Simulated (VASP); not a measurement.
Consider the following.

```
CELL_PARAMETERS angstrom
      0.00000     3.29490     3.29490
      3.29490     0.00000     3.29490
      3.29490     3.29490     0.00000
ATOMIC_POSITIONS crystal
  Sn 0.00000 0.00000 0.00000
  Sn 0.25000 0.25000 0.25000
```

These are optB86b-vdW, VASP's PBE PAW potentials (set 64) (plane waves; VASP) values and carry that method's errors. Run with 520 eV cut-off, 9×9×9 Γ-centred mesh, first-order Methfessel-Paxton smearing of 0.10 eV, potentials Sn_d.

The energy is VASP's total energy, counted from the reference atoms of the PBE potentials, so it isn't a cohesive energy and can't be compared with other functionals' totals.

Unless said otherwise, spin-orbit coupling is left out, though it shifts the bands of the heavy elements here.

**Question.** Estimate the energy per atom (σ→0), band gap (on the k-mesh) with the smallest direct gap where there is one.

**Answer.** 
```json
{
 "band gap (on the k-mesh)": "none (metal, semimetal or under 0.01 eV)",
 "energy per atom (σ→0)": "-672 meV/atom"
}
```

The compound is Sn in the diamond structure, grey tin, stable below 13 °C. It was relaxed first. The start is the result of an earlier pass.
